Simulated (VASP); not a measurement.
Consider the following.

```yaml
crystal:
  lattice:
    - [0.01137, 2.27315, 2.27315]
    - [2.28451, 0.00000, 2.28451]
    - [2.27315, 2.27315, 0.01137]
  atoms:
    - { symbol: B, position: [0.00000, 0.00000, 0.00000] }
    - { symbol: P, position: [0.25000, 0.25000, 0.25000] }
```

These are PBE GGA, VASP's PBE PAW potentials (set 64) (plane waves; VASP) values and carry that method's errors. Numerical set-up: 600 eV cut-off, 10×10×10 Γ-centred mesh, Gaussian smearing of 0.050 eV, potentials B P.

Problem. Give the stress tensor in GPa (positive for a compressed cell).

Solution. 
```
 0.03   0.00  -2.04
 0.00   0.01   0.00
-2.04   0.00   0.03
```
The pressure is its mean diagonal, 0.03 GPa.

The compound is BP in the zinc blende structure. This cell was strained or had an atom moved on purpose.
